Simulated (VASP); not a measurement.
# PmO (R-3m) in VASP: settings compared, part 2 of 2

VASP 6.6.1.

**5. Single point, PBEsol+U, collinear spin, ferromagnetic start**

The input, INCAR:

```
SYSTEM = PmO
PREC = Accurate ; ENCUT = 520
EDIFF = 1E-6 ; ISMEAR = 0
SIGMA = 0.05 ; LREAL = .FALSE.
LASPH = .TRUE. ; NELM = 150
ALGO = Normal ; ISIF = 2
LWAVE = .FALSE. ; LCHARG = .FALSE.
ISPIN = 2 ; MAGMOM = 4 0
LORBIT = 11 ; NUPDOWN = 3
LMAXMIX = 6 ; LDAU = .TRUE.
LDAUTYPE = 2 ; LDAUL = 3 -1
LDAUU = 8 0 ; LDAUJ = 0 0
LDAUPRINT = 1 ; GGA = PS
NBANDS = 22
```

The input, KPOINTS:

```
Automatic mesh
0
G
  9 9 9
  0 0 0
```

The input, POSCAR:

```
PmO
1.0
    1.2114095000      0.6994076000      3.8651574800
   -1.2114095000      0.6994076000      3.8651574800
    0.0000000000     -1.3988152000      3.8651574800
Pm O
1 1
Direct
    0.5000000000      0.5000000000      0.5000000000
    0.0000000000      0.0000000000      0.0000000000
```

Potentials or basis: VASP PAW PBE potentials, release 64 (Pm, O).

Launch:

```
> cat potpaw_PBE.64/Pm/POTCAR potpaw_PBE.64/O/POTCAR > POTCAR
> mpirun -np 1 vasp_std > vasp.out
```

OUTCAR:

```text
SYSTEM = PmO
   PREC = Accurate
   ENCUT = 520
   EDIFF = 1E-6
   ISMEAR = 0
   LREAL = .FALSE.
   LASPH = .TRUE.
   NELM = 150
   ISIF = 2
   ISPIN = 2
   LORBIT = 11
   NUPDOWN = 3
   GGA = PS

 ion  position               nearest neighbor table
   1  0.500  0.500  0.500-   2 2.39   2 2.39   2 2.39   2 2.39   2 2.39   2 2.39
   2  0.000  0.000  0.000-   1 2.39   1 2.39   1 2.39   1 2.39   1 2.39   1 2.39

  LATTYP: Found a trigonal (rhomboedric) cell.
 ALAT       =     4.1104897899
 COS(alpha) =     0.8262900091

  Lattice vectors:

 A1 = (   1.2114095000,   0.6994076000,   3.8651574800)
 A2 = (  -1.2114095000,   0.6994076000,   3.8651574800)
 A3 = (   0.0000000000,  -1.3988152000,   3.8651574800)

Analysis of symmetry for initial positions (statically):
=====================================================================
 Subroutine PRICEL returns:
 Original cell was already a primitive cell.

 Routine SETGRP: Setting up the symmetry group for a
 trigonal (rhombohedral) supercell.

 Subroutine GETGRP returns: Found 12 space group operations
 (whereof 12 operations were pure point group operations)
 out of a pool of 12 trial point group operations.

The static configuration has the point symmetry D_3d.

Analysis of symmetry for dynamics (positions and initial velocities):
=====================================================================
[... 214 lines left out ...]
  o =  0.9870  v =  0.0000  0.0000 -0.5702  0.0000  0.0000 -0.8215  0.0000  0.0000  0.0000  0.0000  0.0000  0.0000  0.0000  0.0000      0.0000  0.0000  0.0000  0.0000  0.0000  0.0000  0.0000  0.0000  0.0000  0.0000  0.0000  0.0000  0.0000  0.0000
  o =  0.9870  v = -0.0000  0.8215  0.0000 -0.0000  0.5702  0.0000  0.0000  0.0000  0.0000  0.0000  0.0000  0.0000  0.0000  0.0000      0.0000  0.0000  0.0000  0.0000  0.0000  0.0000  0.0000  0.0000  0.0000  0.0000  0.0000  0.0000  0.0000  0.0000
  o =  0.9961  v =  0.0000 -0.0000  0.0000  0.0000 -0.0000  0.0000  1.0000  0.0000  0.0000  0.0000  0.0000  0.0000  0.0000  0.0000      0.0000  0.0000  0.0000  0.0000  0.0000  0.0000  0.0000  0.0000  0.0000  0.0000  0.0000  0.0000  0.0000  0.0000

 number of electron      21.0000001 magnetization       3.0000002

 Free energy of the ion-electron system (eV)
  ---------------------------------------------------
  ext. energy  EPLUGINS =         0.00000000
  ---------------------------------------------------
  free energy    TOTEN  =        -9.00659001 eV

  energy without entropy =       -9.00426398  energy(sigma->0) =       -9.00542699

 E-fermi :  14.5942     XC(G=0): -14.5411

 val. band max:       14.5901110714   @ k =  -0.3333   0.3333   0.0000
 cond. band min:      12.0112450508   @ k =   0.4444   0.3333   0.0000
 fundamental gap:     -2.5788660206
 Fermi energy:        12.0097978488

 spin component 1

 k-point     1 :       0.0000    0.0000    0.0000
  band No.  band energies     occupation
      1     -29.2331      1.00000
      2      -8.9228      1.00000
      3      -6.6563      1.00000
      4      -0.6567      1.00000
      5      -0.6567      1.00000
      6       6.8545      1.00000
[... 1193 lines left out ...]
     21      31.5269      0.00000
     22      33.7207      0.00000

 [... further k-points ...]
[... 5 lines left out ...]
  --------------------------------------------------------------------------------------
  -------------------------------------------------------------------------------------
  Total       27.0434699     27.0434699     -0.4320035      0.0000000      0.0000000      0.0000000
  in kB     2205.1250946   2205.1250888    -35.2255758      0.0000000      0.0000000      0.0000000
  external PRESSURE =    1458.3415359 kB  Pullay stress =       0.0000000 kB

 VOLUME and BASIS-vectors are now :
 -----------------------------------------------------------------------------
  energy-cutoff  :      520.00
  volume of cell :       19.65
      direct lattice vectors                 reciprocal lattice vectors
     1.211409500  0.699407600  3.865157480     0.412742347  0.238296905  0.086240557
    -1.211409500  0.699407600  3.865157480    -0.412742347  0.238296905  0.086240557
     0.000000000 -1.398815200  3.865157480     0.000000000 -0.476593811  0.086240557

 POSITION                                       TOTAL-FORCE (eV/Angst)
 -----------------------------------------------------------------------------------
      0.00000      0.00000      5.79774         0.000000      0.000000      0.000000
      0.00000      0.00000      0.00000        -0.000000      0.000000     -0.000000
 -----------------------------------------------------------------------------------
    total drift:                               -0.000000      0.000000      0.000000

  FREE ENERGIE OF THE ION-ELECTRON SYSTEM (eV)
  ---------------------------------------------------
  free  energy   TOTEN  =        -9.0065900057 eV

  energy  without entropy=       -9.0042639784  energy(sigma->0) =       -9.00542699

 total charge

# of ion       s       p       d       f       tot
--------------------------------------------------
    1        2.034   5.656   1.532   4.383  13.605
    2        1.586   3.401   0.000   0.000   4.987
--------------------------------------------------
tot          3.620   9.057   1.532   4.383  18.592

 magnetization (x)

# of ion       s       p       d       f       tot
--------------------------------------------------
    1       -0.013  -0.019  -0.233   3.707   3.443
    2       -0.016  -0.350   0.000   0.000  -0.366
--------------------------------------------------
tot         -0.029  -0.369  -0.233   3.707   3.077
```

stdout:

```text
POSCAR found type information on POSCAR PmO
 POSCAR found :  2 types and       2 ions
 scaLAPACK will be used
 -----------------------------------------------------------------------------
|                                                                             |
|                                                                             |
|     You enforced a specific xc type in the INCAR file but a different       |
|     I HOPE YOU KNOW WHAT YOU ARE DOING!                                     |
|                                                                             |
 -----------------------------------------------------------------------------

 LDA part: xc-table for (Slater+PW92), standard interpolation
 POSCAR, INCAR and KPOINTS ok, starting setup
 FFT: planning ... GRIDC
 FFT: planning ... GRID_SOFT
 FFT: planning ... GRID
 WAVECAR not read
 entering main loop
```

It took 11 min on 1 thread of Intel Xeon Platinum 8259CL at 2.50GHz (Skylake/Cascade Lake), shared host; peak memory 0.26 GiB.

What came out:

* Free energy: -9.0066 eV
* Pressure: 145.8 GPa
* Net moment: 3.00 μB per cell
* Site moments: Pm +3.44; O -0.37 μB
* Valence electrons inside the program's atomic spheres: Pm 13.61; O 4.99

Eigenvalues of the final occupation matrices:
```
    site  spin  trace                         eigenvalues
site 1 f     1   4.06  0.03 0.03 0.04 0.99 0.99 0.99 1.00
site 1 f     2   0.34  0.01 0.01 0.01 0.03 0.03 0.03 0.22
```

Caveat: the magnetic or orbital state may not be the lowest; the pressure on the cell as given is tens of GPa; the PAW data sets were made with another functional, which shifts forces and pressure a little; spin-orbit coupling is left out, which moves the levels of the heavy elements; the total moment is fixed, so each spin has its own Fermi level. The state reached can hang on the start; a lower one may exist.

**6. The runs side by side**

| level | spin | U | fixed moment (μB) | gap on the mesh (eV) | pressure (GPa) | moment (μB) |
| --- | --- | --- | --- | --- | --- | --- |
| r2SCAN+U | collinear, random start | Pm f U = 5 eV | - | none | 151.9 | 4.36 |
| PBEsol+U | collinear, ferromagnetic start | Pm f U = 8 eV | - | none | 142.3 | 4.35 |
| PBEsol+U | collinear, random start | Pm f U = 8 eV | - | none | 142.5 | 4.35 |
| PBEsol+U | collinear, ferromagnetic start | Pm f U = 8 eV | 3 | - | 145.8 | 3.00 |

Alike in all rows: task single point; potentials or basis VASP PAW PBE potentials, release 64 (Pm, O); cell as given; k mesh 9 × 9 × 9; cutoff (eV) 520; smearing gaussian 0.05 eV.

Every run on the cell as given and a fine mesh finds a metal. The pressure there spans 142.3 GPa (PBEsol+U) to 151.9 GPa (r2SCAN+U); a positive pressure means that this level wants a larger cell, a negative one a smaller.

Caveats: the magnetic or orbital state may not be the lowest; the pressure on the cell as given is tens of GPa; the PAW data sets were made with another functional, which shifts forces and pressure a little; spin-orbit coupling is left out, which moves the levels of the heavy elements; the total moment is fixed, so each spin has its own Fermi level (some runs).

Absolute energies hang on the potentials; compare differences alone.
